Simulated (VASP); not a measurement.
Computed with PBEsol GGA, VASP's PBE PAW potentials (set 64) (plane waves; VASP).

A VASP calculation is set up with these files.

POSCAR:
```
In2Se3
1
    3.9494150000    -0.0017979486     0.0027601145
    1.9715499926     3.4244120699     0.0027697047
    0.0217956041     0.0307278381     9.4275923670
In Se
2 3
Direct
  0.3328897693   0.3327862917   0.8043651765
  0.6671102307   0.6672137083   0.1956348235
  0.0000000000   0.0000000000   1.0000000000
  0.3333660812   0.3319053861   0.3378190264
  0.6666339188   0.6680946139   0.6621809736
```

### KPOINTS
```
k-points along high-symmetry lines
12
Line-mode
Reciprocal
  0.000000   0.000000   0.000000 ! GAMMA
 -0.500000   0.000000   0.000000 ! X

  0.000000   0.000000  -0.500000 ! Y
  0.000000   0.000000   0.000000 ! GAMMA

  0.000000   0.000000   0.000000 ! GAMMA
  0.000000  -0.500000   0.000000 ! Z

 -0.500000  -0.500000  -0.500000 ! R
  0.000000   0.000000   0.000000 ! GAMMA

  0.000000   0.000000   0.000000 ! GAMMA
  0.000000  -0.500000  -0.500000 ! T

 -0.500000  -0.500000   0.000000 ! U
  0.000000   0.000000   0.000000 ! GAMMA

  0.000000   0.000000   0.000000 ! GAMMA
 -0.500000   0.000000  -0.500000 ! V
```

INCAR:
```
GGA=PS   ! PBEsol
EDIFF=1E-7   ! SCF stop (eV)
ALGO=Normal   ! blocked Davidson
SYSTEM=In2Se3
ISMEAR=0   ! Gaussian
NELM=100
LMAXMIX=4
ENCUT=400   ! plane-wave cut-off (eV)
LREAL=.False.   ! projection in real space or not
ICHARG=11
LORBIT=11   ! lm-projected
LASPH=.True.
SIGMA=0.05   ! width (eV)
LCHARG=.False.
LWAVE=.False.
PREC=Accurate
```

POTCAR, in this order: In_d Se (PBE.64 set). Program: vasp_std. Read from the step before: CHGCAR.

What VASP printed:

File OUTCAR:
```
 ion  position               nearest neighbor table
   1  0.333  0.333  0.804-   5 2.65   5 2.65   5 2.65   3 2.92   3 2.94   3 2.94
   2  0.667  0.667  0.196-   4 2.65   4 2.65   4 2.65   3 2.92   3 2.94   3 2.94
   3  0.000  0.000  0.000-   1 2.92   2 2.92   2 2.94   1 2.94   1 2.94   2 2.94
   4  0.333  0.332  0.338-   2 2.65   2 2.65   2 2.65
   5  0.667  0.668  0.662-   1 2.65   1 2.65   1 2.65
  LATTYP: Found a triclinic cell.
 ALAT       =     3.9514067203
 B/A-ratio  =     0.9994962942
 C/A-ratio  =     2.3859016054
 COS(alpha) =     0.0030092528
 COS(beta)  =     0.0046790771
 COS(gamma) =     0.4985546765
 Subroutine PRICEL returns:
 Original cell was already a primitive cell.
 Subroutine GETGRP returns: Found  2 space group operations
The static configuration has the point symmetry S_2 .
The dynamic configuration has the point symmetry S_2 .
 Subroutine INISYM returns: Found  2 space group operations
   k-points           NKPTS =     84   k-points in BZ     NKDIM =     84   number of bands    NBANDS=     26
   number of dos      NEDOS =    301   number of ions     NIONS =      5
   total plane-waves  NPLWV =  50176
   dimension x,y,z NGX =    28 NGY =   28 NGZ =   64
   dimension x,y,z NGXF=    56 NGYF=   56 NGZF=  128
   ions per type =               2   3
   PREC   = accura    normal or accurate (medium, high low for compatibility)
   ISTART =      0    job   : 0-new  1-cont  2-samecut
   ICHARG =     11    charge: 1-file 2-atom 10-const
   ISPIN  =      1    spin polarized calculation?
   LNONCOLLINEAR =      F non collinear calculations
   LSORBIT =      F    spin-orbit coupling
   INIWAV =      1    electr: 0-lowe 1-rand  2-diag
   ENCUT  =  400.0 eV  29.40 Ry    5.42 a.u.   6.44  6.44 15.37*2*pi/ulx,y,z
   NELM   =    100;   NELMIN=  2; NELMDL= -5     # of ELM steps
   EDIFF  = 0.1E-06   stopping-criterion for ELM
   LREAL  =      F    real-space projection
   NLSPLINE    = F    spline interpolate recip. space projectors
   LMAXMIX     =    4 max onsite mixed and CHGCAR
   VOSKOWN=      0    Vosko Wilk Nusair interpolation
   EDIFFG = 0.1E-05   stopping-criterion for IOM
...
```

OSZICAR:
```
       N       E                     dE             d eps       ncg     rms          rms(c)
DAV:   1     0.366593998742E+03    0.36659E+03   -0.17979E+04  4368   0.160E+03
DAV:   2     0.349185029069E+02   -0.33168E+03   -0.32585E+03  4510   0.389E+02
DAV:   3    -0.101536296927E+02   -0.45072E+02   -0.43973E+02  5798   0.153E+02
DAV:   4    -0.122869673205E+02   -0.21333E+01   -0.21022E+01  5138   0.328E+01
DAV:   5    -0.123599540194E+02   -0.72987E-01   -0.72778E-01  6706   0.599E+00
DAV:   6    -0.123612078614E+02   -0.12538E-02   -0.12537E-02  6004   0.701E-01
DAV:   7    -0.123612455202E+02   -0.37659E-04   -0.37657E-04  6902   0.126E-01
DAV:   8    -0.123612462458E+02   -0.72557E-06   -0.72595E-06  5840   0.173E-02
DAV:   9    -0.123612462734E+02   -0.27677E-07   -0.27968E-07  5768   0.349E-03
   1 F= -.12361246E+02 E0= -.12358504E+02  d E =-.548484E-02
```

### OUTCAR
```
 val. band max:        4.0288158818   @ k =  -0.1364  -0.1364   0.0000

 cond. band min:       4.0305137459   @ k =   0.0000  -0.0909   0.0000



 k-point     1 :       0.0000    0.0000    0.0000
  band No.  band energies     occupation
      1      -9.9669      2.00000
      2      -9.9666      2.00000
      3      -9.9533      2.00000
      4      -9.9528      2.00000
      5      -9.9464      2.00000
      6      -9.9453      2.00000
      7      -9.8580      2.00000
      8      -9.8580      2.00000
      9      -9.8459      2.00000
     10      -9.8455      2.00000
     11      -9.2731      2.00000
     12      -8.4573      2.00000
     13      -8.1795      2.00000
     14      -1.2577      2.00000
     15       0.2590      2.00000
     16       3.3491      2.00000
     17       3.3708      2.00000
     18       3.5810      2.00000
     19       3.6014      2.00000
     20       3.8635      2.00000
     21       3.8763      1.99999
     22       3.9418      1.98679
     23       4.8441      0.00000
     24       7.0502      0.00000
     25       7.0850      0.00000
     26       9.0033      0.00000

 k-point     2 :      -0.0455    0.0000    0.0000
  band No.  band energies     occupation
      1      -9.9847      2.00000
      2      -9.9715      2.00000
      3      -9.9657      2.00000
      4      -9.9521      2.00000
      5      -9.9362      2.00000
      6      -9.9338      2.00000
      7      -9.8589      2.00000
      8      -9.8575      2.00000
      9      -9.8472      2.00000
     10      -9.8452      2.00000
     11      -9.2569      2.00000
     12      -8.4363      2.00000
     13      -8.1558      2.00000
     14      -1.2469      2.00000
     15       0.2501      2.00000
     16       3.1472      2.00000
     17       3.2777      2.00000
     18       3.4437      2.00000
     19       3.6136      2.00000
     20       3.7046      2.00000
     21       3.8608      2.00000
     22       3.9886      1.75212
     23       5.0687      0.00000
...
```

The bands overlap along this path, so the run gives a metal: the printed band edges are only the levels just below and above the Fermi level, not the edges of a gap. Semilocal functionals such as PBEsol tend to underestimate gaps, so the overlap may be theirs and not the material's.

The density is held fixed in this step, so its total energy and stress have no physical meaning. Without a dispersion term in the relaxation, distances and binding between the weakly bound layers, chains or molecules are unreliable, and so is what depends on them. Unless said otherwise, spin-orbit coupling is left out, though it shifts the bands of the heavy elements here.

The structure comes from a computed database's In2Se3 entry; how it stands against other phases isn't given here. It was relaxed first, which changed the volume by -6 %.
